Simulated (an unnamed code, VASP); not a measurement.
# YZr (YZr in the Bh ordering): VASP beside the unnamed code, part 2 of 2

Aim: how closely do two programs agree when they are given the same cell, functional and k mesh? The cell is generated by rule, not measured, and may not be a known phase. The cell is taken from a series of runs on this material, whose earlier steps may have relaxed, scaled, displaced or heated it; both programs get it as it stands.

VASP 6.6.1 and the unnamed code.

So far: Set-up; the unnamed code: relaxation of cell and atoms, PBEsol; VASP: relaxation of cell and atoms, PBEsol; Comparison.

The structure was built from a prototype and need not be the compound's stable phase.

## Step 5: unnamed code: zone-centre phonons, PBEsol

Level of this step: the unnamed code beside VASP: Kohn-Sham DFT, plane waves, PBEsol (unnamed code).

Second derivatives magnify differences that forces hide, and they need a tight electronic threshold.

The cell is taken from a series of runs on this material, whose earlier steps may have relaxed, scaled, displaced or heated it; both programs get it as it stands.

The input, input.yaml:

```yaml
crystal:
  lattice:
    - [3.3583682355, 2.8388e-06, 0.0]
    - [-1.6791865762, 2.9084307877, 0.0]
    - [0.0, 0.0, 5.3301963696]
  atoms:
    - { symbol: "Y", position: [0.3333333333, 0.6666666667, 0.25] }
    - { symbol: Zr, position: [0.6666666667, 0.3333333333, 0.75] }
kpoints:
  mp_grid: { grid: [6, 6, 3] }
hamiltonian:
  xc: pbesol
scf:
  occupations: { method: methfessel_paxton, width: 0.2 }
output:
  eigenvalues: true
phonons:
  method: dfpt
  qmesh: [2, 2, 1]
  temperatures: { t_max: 1000, t_step: 50 }
  qpath:
    path:
      - [[0.0, 0.0, 0.0], [0.5, 0.0, 0.0], [0.33333333, 0.33333333, 0.0], [0.0, 0.0, 0.0], [0.0, 0.0, 0.5], [0.5, 0.0, 0.5], [0.33333333, 0.33333333, 0.5], [0.0, 0.0, 0.5]]
      - [[0.5, 0.0, 0.5], [0.5, 0.0, 0.0]]
      - [[0.33333333, 0.33333333, 0.5], [0.33333333, 0.33333333, 0.0]]
    npoints: 10
```

The run is started by

```console
$ dft run input.yaml --threads 4 --pin off --max-ram 8192MiB --backend cpu --events-out ev --progress --plain --runs-dir out
```

Numbers of over 12 decimals in the logs are rounded to 6 here.

Output:

```text
[...]
Crystal: 2 atoms, lattice volume = 52.063 Å³
Basis set: ecut = 420 eV, 1013 PW (Γ), exchange–correlation on 48×48×72 points (8 copies of the dense FFT grid, shifted against one another)
Bands: 16, of which v1, the nominal top of the filled ones, is band 12 counted from 1 (11 counted from 0)
Symmetry: 12 space group operations
k-points: 14 of 108 (time reversal used)
[...]
largest difference from the sums on the solved wave vectors: F 1.47e-1 eV, S 2.12e-4 and C_V 6.46e-5 eV/K
  zero-point energy: 0.039411 eV/cell   skipped modes (ω ≤ 0): 3   left out of the sums: 8.61e-5 of the cell's modes: C_V's classical limit lies that fraction below 3 k_B per atom; for a crystal, a wire or a layer, F and S can be off by more, and a phonons.interpolated_qmesh denser along its periods is the remedy for the sampling
[key lines of the parts left out:]
SCF converged after 9 iterations
Free energy (F): -7923.491182 eV
Fermi energy:    12.034189 eV
```

Wall time 7.8 s (4 threads of Arm Neoverse V1, shared host); peak memory 0.49 GiB.

## Step 6: VASP: zone-centre phonons, PBEsol

The same cell, functional, mesh and smearing now go to VASP, with its own data sets.

The input, INCAR:

```
SYSTEM = YZr
PREC = Accurate
ENCUT = 500
EDIFF = 1E-08
NELM = 120
ISMEAR = 1
SIGMA = 0.2
LREAL = .FALSE.
ALGO = Normal
GGA = PS
NBANDS = 17
LASPH = .TRUE.
LORBIT = 11
LWAVE = .FALSE.
LCHARG = .FALSE.
ISIF = 2
IBRION = 8
GGA_COMPAT = .FALSE.
KPAR = 2
```

The input, POSCAR:

```
YZr
1.0
    3.3583682355      0.0000028388      0.0000000000
   -1.6791865762      2.9084307877      0.0000000000
    0.0000000000      0.0000000000      5.3301963696
Y Zr
1 1
Direct
    0.3333333333      0.6666666667      0.2500000000
    0.6666666666      0.3333333334      0.7500000000
```

The input, KPOINTS:

```
Automatic mesh
0
Gamma
6 6 3
0 0 0
```

PAW data sets: Y_sv and Zr_sv (PBE family, release 64).

The run is started by

```console
$ mpirun -np 2 vasp_std
```

Output:

```text
[banner, memory and clock lines left out]
running    2 mpi-ranks, on    1 nodes
[...]
[... a notice as in an earlier step ...]

 LDA part: xc-table for (Slater+PW92), standard interpolation
 POSCAR, INCAR and KPOINTS ok, starting setup
[...]
entering main loop
       N       E                     dE             d eps       ncg     rms          rms(c)
DAV:   1     0.145083995054E+03    0.14508E+03   -0.11740E+04   476   0.124E+03
DAV:   2    -0.600224104856E+01   -0.15109E+03   -0.14906E+03   592   0.325E+02
DAV:   3    -0.161823513757E+02   -0.10180E+02   -0.10071E+02   890   0.568E+01
DAV:   4    -0.163364359715E+02   -0.15408E+00   -0.15401E+00   542   0.816E+00
[...]
DAV:  14    -0.156896438529E+02    0.18481E-07   -0.81526E-08   596   0.215E-03    0.521E-04
DAV:  15    -0.156896438639E+02   -0.11028E-07   -0.11220E-08   353   0.603E-04    0.162E-04
DAV:  16    -0.156896438606E+02    0.33706E-08   -0.10461E-09   278   0.270E-04
   1 F= -.15689644E+02 E0= -.15685263E+02  d E =-.131416E-01
[...]
RMM:  22    -0.644280995487E+00    0.18192E-06   -0.18889E-07  3219   0.899E-04    0.106E-04
RMM:  23    -0.644280920427E+00    0.75060E-07   -0.11460E-07  3376   0.852E-04    0.108E-04
RMM:  24    -0.644280925670E+00   -0.52424E-08   -0.13024E-07  3356   0.811E-04    0.120E-04
 first order change of Fermi-energy   0.15422E-04
 force on displaced ion       2 direction 1 :  -0.497  -0.000   0.000
 Linear response progress:
  Degree of freedom:   4/  4
       N       E                     dE             d eps       ncg     rms          rms(c)
RMM:   1    -0.781267975863E+00   -0.78127E+00    0.29720E+00   667   0.120E+01
RMM:   2    -0.729994335749E+00    0.51274E-01   -0.25419E-01   917   0.235E+00    0.422E-01
RMM:   3    -0.734178067622E+00   -0.41837E-02   -0.46045E-02  1055   0.772E-01    0.186E-01
RMM:   4    -0.737316853454E+00   -0.31388E-02   -0.54439E-03  1154   0.278E-01    0.384E-02
[...]
RMM:  19    -0.737246126980E+00   -0.69995E-07    0.87160E-07  1366   0.596E-04    0.151E-04
RMM:  20    -0.737246132599E+00   -0.56180E-08    0.72058E-07  1352   0.544E-04    0.140E-04
RMM:  21    -0.737246152908E+00   -0.20309E-07    0.59418E-07  1358   0.508E-04    0.167E-04
 first order change of Fermi-energy  -0.68164E-03
 force on displaced ion       2 direction 3 :  -0.000   0.000  -2.560
 Linear response finished
```

OUTCAR, selected parts (step 6):

```text
  Total       -0.0490616     -0.0490616     -0.2353900     -0.0000000      0.0000000     -0.0000000
  in kB       -1.5098097     -1.5098097     -7.2438269     -0.0000000      0.0000000     -0.0000000
  external PRESSURE =      -3.4211487 kB  Pullay stress =       0.0000000 kB

 POSITION                                       TOTAL-FORCE (eV/Angst)
 -----------------------------------------------------------------------------------
     -0.00000      1.93895      1.33255         0.000000      0.000000      0.000000
      1.67918      0.96948      3.99765        -0.000000     -0.000000     -0.000000
 -----------------------------------------------------------------------------------
    total drift:                                0.000001     -0.000000      0.000000

[... 2 further parts left out ...]
```

## Step 7: Differences

What differs besides the data sets and the points named for the pairs above, as far as they apply: VASP's run holds the zone centre alone. Total energies have different zeros and are not compared.

Both answers:

| quantity | unnamed code | VASP | difference |
| --- | --- | --- | --- |
| optical mode 1 to 2 (cm⁻¹) | 54.9 | 55.1 | -0.35 % |
| optical mode 3 (cm⁻¹) | 125.5 | 124.2 | +1.11 % |

Modes are paired by rising frequency, not by their patterns, so a pair may set unlike modes beside each other; they are those without the splitting of longitudinal modes.

## Step 8: Outcome

```json
{"difference in volume (relaxation of cell and atoms, PBEsol)": "0.16 %", "r.m.s. difference of the optical zone-centre modes, each program's sorted by frequency (zone-centre phonons, PBEsol)": "0.81 cm⁻¹", "difference in optical mode 3 (zone-centre phonons, PBEsol)": "+1.1 %"}
```

The difference in volume is 0.16 % (relaxation of cell and atoms, PBEsol), within the 1.2 % picked in this series as the mark of a large difference, as far as the stopping tolerances let one tell. Among the rows given in per cent, the largest difference of the zone-centre phonons, PBEsol pair is in optical mode 3, +1.1 %. 1 further pair of this series is not shown here. Such differences can come from data sets, numerical settings and the points named under the comparisons, not from the functional's error against experiment.

[Lines on the potential files, build, host, timing and source positions are cut from VASP's logs without a mark.]

[Logs are printed without paths, hosts, clocks, repeated set-up lines and the standing remarks that a program may print on its own settings, such as how far it seeks lower states.]

[Hosts, paths, dates, database ids (printed as entryN), source tags and the programs' standing remarks are cut or masked in the printed files.]

[VASP runs that did not converge can be left out without a line of their own.]
